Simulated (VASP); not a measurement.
Consider the following.

```
CELL_PARAMETERS angstrom
      0.00000     2.20530     2.20530
      2.20530     0.00000     2.20530
      2.20530     2.20530     0.00000
ATOMIC_POSITIONS crystal
  Nb 0.00000 0.00000 0.00000
  N  0.50000 0.50000 0.50000
```

Level of theory: r2SCAN meta-GGA, VASP's PBE PAW potentials (set 64) (plane waves; VASP). Numerical set-up: 520 eV cut-off, 14×14×14 Γ-centred mesh, first-order Methfessel-Paxton smearing of 0.10 eV, potentials Nb_sv N.

**Question.** Predict the energy per atom (σ→0), band gap (on the k-mesh) with the smallest direct gap where there is one.

**Answer.** 
```yaml
band gap (on the k-mesh): none (metal, semimetal or under 0.01 eV)
energy per atom (σ→0): -18.126 eV/atom
```

Total energies compare only between runs with the same potentials, cut-off and functional.

The compound is NbN in the rock salt structure, the cubic δ form, which competes with hexagonal ones. It was relaxed first. VASP warned that the highest band is occupied, so more bands are needed.
